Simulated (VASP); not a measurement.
Computed with HSE06 screened hybrid, VASP's PBE PAW potentials (set 64) (plane waves; VASP 6.6.1).

A VASP calculation is set up with these files.

File KPOINTS:
```
Automatic mesh
0
Gamma
1 1 1
0 0 0
```

INCAR:
```
SIGMA  =  0.05   # width (eV)
LREAL  =  Auto   # projection in real space or not
NELMIN  =  4
AEXX  =  0.25
ISYM  =  0
ISIF  =  0
ISMEAR  =  0
LCHARG  =  .False.
ALGO  =  Normal
PREC  =  Normal
HFSCREEN  =  0.2   # 1/Angstrom
LASPH  =  .True.   # aspherical one-centre terms
EDIFF  =  1E-5   # SCF stop (eV)
LMAXMIX  =  6   # l cut-off of mixed one-centre charges
LWAVE  =  .False.
PRECFOCK  =  Fast
SYSTEM  =  La36O53
ENCUT  =  400
NELM  =  50   # most electronic steps
LHFCALC  =  .True.
GGA  =  PE
```

POSCAR:
```
La36O53
1.0
 11.8208521095   0.0000000000   0.0000000000
 -5.9104260547  10.2371572038   0.0000000000
  0.0000000000   0.0000000000  12.3173448209
La O
36 53
Cartesian
  1.9657042988   1.0848441539   4.5990975460
 -0.0016952479   2.2773201253   1.5197087913
  1.9668365650   1.1340339011  10.8032544411
 -0.0442572218   2.2458352232   7.7223921920
 -0.0408784038   4.5739154889   4.6006964187
 -1.9803867285   5.6943199542   1.5070854196
  0.0021577636   4.5489265810  10.7976552065
 -1.9658727796   5.6841674060   7.6845129669
 -1.9686020057   7.9612078174   4.6414287325
 -3.9403438147   9.0824089987   1.5071949910
 -1.9638716269   7.9624252959  10.7915973010
 -3.9383818263   9.0992344340   7.6866293134
  5.9088278750   1.1365927092   4.6355386201
  3.9394249563   2.2706320145   1.5226334118
  5.9231880417   1.1277558303  10.8113823699
  3.9799589300   2.2421807475   7.7242681827
  3.9895918890   4.5678772850   4.6025899678
  1.9753902057   5.6831889375   1.5233063071
  3.9427659192   4.5447699328  10.8006732035
  1.9755295097   5.7307789958   7.7187513548
  1.9698474744   7.9550668949   4.6351948319
 -0.0012207866   9.0960307269   1.5292124555
  1.9695801718   7.9708572881  10.8103552179
 -0.0000569546   9.0952599355   7.6770040007
  9.8524429835   1.1388402095   4.6325680817
  7.8790845121   2.2783110433   1.5276295412
  9.8350971774   1.1283538983  10.8112443590
  7.8792291710   2.2753581250   7.6764720724
  7.8834354215   4.5465366798   4.6412649155
  5.9248732922   5.6930667695   1.5083678941
  7.8829884614   4.5454123134  10.7910811809
  5.9090600271   5.6843183212   7.6874630511
  5.9096026054   7.9606814904   4.6415322191
  3.9413098107   9.0967879060   1.5292185587
  5.9056516658   7.9634947789  10.7919636004
  3.9406619819   9.0956424254   7.6767118542
  1.9669924661   1.1210584261   2.1634590263
  0.0154418392   2.2844248670   3.9796031044
  5.9071728990  10.2326067188  12.3165286441
  1.9675421150   1.1525182349   8.3421750640
 -0.0157263801   2.2664811103  10.1560570727
  5.9027389050  10.2228304927   6.1574516581
 -0.0097694005   4.5591368534   2.1662116006
 -1.9866667814   5.6980111219   3.9627066807
  9.8472802310   3.4132649177   0.0013905593
  0.0194488764   4.5372501624   8.3323510355
 -1.9626135053   5.6832584847  10.1331499609
  9.8280112586   3.4096127054   6.1552597496
 -1.9618547354   7.9653378531   2.1758244100
 -3.9410281611   9.0743753824   3.9619201357
 -3.9386976499   6.8239913367   0.0101028673
 -1.9707139977   7.9577110246   8.3431758778
 -3.9394180783   9.1007484573  10.1385802940
 -3.9389461733   6.8242576697   6.1672815693
  5.9061737367   1.1377866013   2.1865372297
  3.9229560990   2.2787068527   3.9842075988
 -1.9664071187  10.2315445370   0.0025239471
  5.9288479845   1.1237076233   8.3546698365
  3.9507406242   2.2622868948  10.1589153360
 -1.9656658786  10.2155700787   6.1655331087
  3.9574292926   4.5526167752   2.1688011573
  1.9743106605   5.6630485182   3.9868388140
  1.9703118719   3.4134860669   0.0021964819
  3.9273681576   4.5325472605   8.3385741547
  1.9730645571   5.6970319163  10.1531241848
  1.9704354016   7.9528085483   2.1881638718
  0.0033381159   9.0989494868   3.9786463620
  0.0001898949   6.8288967399  12.3151316490
  1.9709282312   7.9793140255   8.3543390160
 -0.0036633636   9.0938703018  10.1407388421
 -0.0105128748   6.8417240268   6.1567396491
  9.8537605876   1.1392945960   2.1823981166
  7.8789473164   2.2707147849   3.9745928901
  1.9687317964  10.2355277217  12.3133999658
  9.8286312776   1.1233895200   8.3548241149
  7.8793885054   2.2818264769  10.1419852847
  1.9687977910  10.2356232241   6.1525814477
  7.8826634046   4.5419444252   2.1750634407
  5.9321388105   5.6981472689   3.9630410141
  5.9147484031   3.4110622602  12.3154291794
  7.8833565078   4.5516234331   8.3420611606
  5.9077123725   5.6840096740  10.1370543954
  5.9332836565   3.4134479458   6.1545326827
  5.9017874239   7.9653241231   2.1751339378
  3.9372704328   9.0986157483   3.9787044764
  3.9397315567   6.8257534289   0.0014521928
  5.9120561137   7.9602117881   8.3430514061
  3.9438163461   9.0943313005  10.1417196969
  3.9541761397   6.8360744622   6.1660776745
```

POTCAR, in this order: La O (PBE.64 set). Program: vasp_gam. Read from the step before: WAVECAR.

Output of the run:

### OSZICAR
```
       N       E                     dE             d eps       ncg     rms          rms(c)
DAV:   1    -0.869465507499E+03   -0.86947E+03   -0.51680E+01  1400   0.269E+01    0.432E+00
DAV:   2    -0.869335503642E+03    0.13000E+00   -0.30160E+00  1464   0.542E+00    0.278E+00
DAV:   3    -0.869048669898E+03    0.28683E+00   -0.14681E+00  1480   0.316E+00    0.181E+00
DAV:   4    -0.869068207820E+03   -0.19538E-01   -0.32488E-01  1608   0.136E+00    0.134E+00
DAV:   5    -0.869056550330E+03    0.11657E-01   -0.66524E-02  1656   0.701E-01    0.630E-01
DAV:   6    -0.869056641326E+03   -0.90996E-04   -0.17575E-02  1608   0.324E-01    0.349E-01
DAV:   7    -0.869056321574E+03    0.31975E-03   -0.40977E-03  1704   0.192E-01    0.238E-01
DAV:   8    -0.869056311624E+03    0.99491E-05   -0.15579E-03  1712   0.106E-01    0.162E-01
DAV:   9    -0.869056329622E+03   -0.17998E-04   -0.40789E-04  1544   0.660E-02    0.102E-01
DAV:  10    -0.869056343480E+03   -0.13858E-04   -0.10241E-04   984   0.348E-02    0.645E-02
DAV:  11    -0.869056358203E+03   -0.14723E-04   -0.49675E-05   888   0.248E-02    0.396E-02
DAV:  12    -0.869056368781E+03   -0.10578E-04   -0.14065E-05   656   0.200E-02    0.244E-02
DAV:  13    -0.869056376190E+03   -0.74088E-05   -0.11335E-05   616   0.174E-02
   1 F= -.86905638E+03 E0= -.86905638E+03  d E =-.157934E-13
```

File OUTCAR:
```
------------------------ aborting loop because EDIFF is reached ----------------------------------------
  volume of cell :     1490.55
      direct lattice vectors                 reciprocal lattice vectors
    11.820852110  0.000000000  0.000000000     0.084596270  0.048841684  0.000000000
    -5.910426055 10.237157204  0.000000000     0.000000000  0.097683369  0.000000000
     0.000000000  0.000000000 12.317344821     0.000000000  0.000000000  0.081186328
 POSITION                                       TOTAL-FORCE (eV/Angst)
 -----------------------------------------------------------------------------------
      1.96570      1.08484      4.59910         0.008238      0.029538     -0.155805
     -0.00170      2.27732      1.51971         0.016326     -0.007674      0.152079
      1.96684      1.13403     10.80325         0.002247      0.009872     -0.156804
     -0.04426      2.24584      7.72239         0.031992      0.015974      0.142165
     -0.04088      4.57392      4.60070         0.022521     -0.014753     -0.163203
     -1.98039      5.69432      1.50709         0.013483     -0.011089      0.144856
      0.00216      4.54893     10.79766         0.015313     -0.012775     -0.148276
     -1.96587      5.68417      7.68451         0.024832     -0.010096      0.137897
     -1.96860      7.96121      4.64143         0.015183      0.008558     -0.140896
     -3.94034      9.08241      1.50719        -0.000040      0.021806      0.140183
     -1.96387      7.96243     10.79160         0.004913      0.007996     -0.140173
     -3.93838      9.09923      7.68663        -0.000238      0.029844      0.137904
      5.90883      1.13659      4.63554        -0.021500      0.013678     -0.147309
      3.93942      2.27063      1.52263        -0.011546      0.004478      0.149722
      5.92319      1.12776     10.81138        -0.020905      0.006462     -0.131149
      3.97996      2.24218      7.72427        -0.030212      0.024592      0.144375
      3.98959      4.56788      4.60259        -0.035162     -0.005119     -0.162707
      1.97539      5.68319      1.52331        -0.004353     -0.011131      0.146560
      3.94277      4.54477     10.80067        -0.015162     -0.004051     -0.149276
      1.97553      5.73078      7.71875        -0.003905     -0.017187      0.167312
      1.96985      7.95507      4.63519        -0.003838     -0.020975     -0.139486
     -0.00122      9.09603      1.52921        -0.016832     -0.005810      0.139898
      1.96958      7.97086     10.81036         0.006525     -0.014259     -0.131538
     -0.00006      9.09526      7.67700        -0.015135     -0.009550      0.142003
      9.85244      1.13884      4.63257         0.024975      0.008432     -0.133607
      7.87908      2.27831      1.52763         0.001814      0.008638      0.143259
      9.83510      1.12835     10.81124         0.028618      0.000583     -0.135869
      7.87923      2.27536      7.67647         0.004831      0.013373      0.145323
      7.88344      4.54654      4.64126        -0.007401     -0.016245     -0.141947
      5.92487      5.69307      1.50837        -0.019849     -0.005348      0.138680
      7.88299      4.54541     10.79108        -0.004311     -0.015086     -0.140961
      5.90906      5.68432      7.68746        -0.026760     -0.011482      0.128463
      5.90960      7.96068      4.64153        -0.014630      0.010649     -0.144917
      3.94131      9.09679      1.52922         0.020797     -0.010345      0.139363
      5.90565      7.96349     10.79196        -0.011221      0.008834     -0.143286
      3.94066      9.09564      7.67671         0.013726     -0.006130      0.150617
      1.96699      1.12106      2.16346         0.011218      0.002162     -0.059956
      0.01544      2.28442      3.97960        -0.037953     -0.016890     -0.030973
      5.90717     10.23261     12.31653        -0.005376     -0.013548     -0.005298
      1.96754      1.15252      8.34218         0.002464     -0.035419      0.036221
     -0.01573      2.26648     10.15606         0.004287     -0.000425      0.054668
      5.90274     10.22283      6.15745        -0.020194     -0.035916      0.002480
     -0.00977      4.55914      2.16621         0.001152     -0.001647     -0.060891
     -1.98667      5.69801      3.96271        -0.044986      0.007676      0.021058
      9.84728      3.41326      0.00139        -0.008744     -0.006806     -0.001575
      0.01945      4.53725      8.33235        -0.045714      0.032378      0.042034
     -1.96261      5.68326     10.13315        -0.011798     -0.005331      0.039112
      9.82801      3.40961      6.15526        -0.031298     -0.006953      0.008889
     -1.96185      7.96534      2.17582        -0.005649     -0.010127     -0.031657
     -3.94103      9.07438      3.96192        -0.003152     -0.041753      0.018680
     -3.93870      6.82399      0.01010        -0.002629      0.002180      0.011177
     -1.97071      7.95771      8.34318         0.005476      0.000721     -0.009646
     -3.93942      9.10075     10.13858         0.000250      0.002905      0.027343
     -3.93895      6.82426      6.16728        -0.003022      0.007239      0.007503
      5.90617      1.13779      2.18654        -0.002518     -0.005554     -0.038801
      3.92296      2.27871      3.98421         0.045155     -0.015673     -0.033903
     -1.96641     10.23154      0.00252        -0.001989     -0.011234     -0.001352
      5.92885      1.12371      8.35467         0.033139     -0.022673     -0.015500
      3.95074      2.26229     10.15892         0.008219      0.007023      0.044042
     -1.96567     10.21557      6.16553         0.018213     -0.030265     -0.008794
      3.95743      4.55262      2.16880        -0.012301      0.000920     -0.068372
      1.97431      5.66305      3.98684         0.008258      0.042911     -0.032243
      1.97031      3.41349      0.00220        -0.004625     -0.011704      0.001474
      3.92737      4.53255      8.33857         0.027649      0.033141      0.035027
      1.97306      5.69703     10.15312         0.004360     -0.004829      0.047118
      1.97044      7.95281      2.18816        -0.008111      0.002222     -0.037107
      0.00334      9.09895      3.97865        -0.002171      0.009759      0.014426
      0.00019      6.82890     12.31513        -0.009566      0.006377      0.001294
      1.97093      7.97931      8.35434        -0.006666      0.028249     -0.025870
     -0.00366      9.09387     10.14074        -0.002336      0.012938      0.036590
     -0.01051      6.84172      6.15674        -0.015948      0.029061      0.003825
      9.85376      1.13929      2.18240        -0.000561     -0.000098     -0.024101
      7.87895      2.27071      3.97459         0.000214      0.004892      0.017545
      1.96873     10.23553     12.31340         0.008737      0.001842     -0.015372
      9.82863      1.12339      8.35482        -0.031432     -0.019465     -0.015921
      7.87939      2.28183     10.14199        -0.005795     -0.006163      0.036691
      1.96880     10.23562      6.15258         0.008186      0.002599     -0.005289
      7.88266      4.54194      2.17506         0.002192      0.009968     -0.028888
      5.93214      5.69815      3.96304         0.031145      0.008368      0.018863
      5.91475      3.41106     12.31543         0.014897     -0.002997      0.012727
      7.88336      4.55162      8.34206        -0.001438     -0.000312     -0.009075
      5.90771      5.68401     10.13705         0.000601     -0.009881      0.027247
      5.93328      3.41345      6.15453         0.039382     -0.007571      0.008150
      5.90179      7.96532      2.17513         0.012796     -0.011790     -0.031649
      3.93727      9.09862      3.97870         0.002287      0.003788      0.016532
      3.93973      6.82575      0.00145         0.015125      0.016904      0.001429
      5.91206      7.96021      8.34305         0.004176     -0.002387     -0.009909
      3.94382      9.09433     10.14172         0.003514      0.001051      0.038592
      3.95418      6.83607      6.16608         0.019547      0.045935     -0.012041
 -----------------------------------------------------------------------------------
    total drift:                                0.009646     -0.002734      0.002482
  FREE ENERGIE OF THE ION-ELECTRON SYSTEM (eV)
  ---------------------------------------------------
  free  energy   TOTEN  =      -869.0563761899 eV

  energy  without entropy=     -869.0563761899  energy(sigma->0) =     -869.05637619

  exchange ACFDT corr.  =         0.00000000  see jH, gK, PRB 81, 115126
```
(Selected blocks of OUTCAR.)

The supercell is sampled at Γ alone, which is coarse: total energies, pressure and levels can be off, energies of defects by several tenths of an eV.

The cell is a supercell of trigonal La2O3 (P-3m1, the ordinary stable phase) with one neutral oxygen vacancy. The cell's shape comes from a PBE relaxation. The run is not spin-polarised, so no state with unpaired spins was tried.
